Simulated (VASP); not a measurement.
Given:

```
Ca
1.0
    3.90668     0.00000     0.00000
   -1.95334     3.38328     0.00000
    0.00000     0.00000    30.80075
Ca
5
Cartesian
  1.95334   1.12776   9.05619
  0.00000   2.25552  12.18190
  0.00000   0.00000  15.40037
  1.95334   1.12776  18.61885
  0.00000   2.25552  21.74456
```

All values below come from PBE GGA, VASP's PBE PAW potentials (set 64) (plane waves; VASP). Numerical set-up: PREC = Normal, 400 eV cut-off, 8×8×1 Γ-centred mesh, first-order Methfessel-Paxton smearing of 0.10 eV, potentials Ca_sv.

What does the run give for the energy per atom (σ→0), band gap (on the k-mesh) with the smallest direct gap where there is one?

```yaml
band gap (on the k-mesh): none (metal, semimetal or under 0.01 eV)
energy per atom (σ→0): -1.777 eV/atom
```

The cell is a thin slab with vacuum, built from Ca (fcc): (111) face.
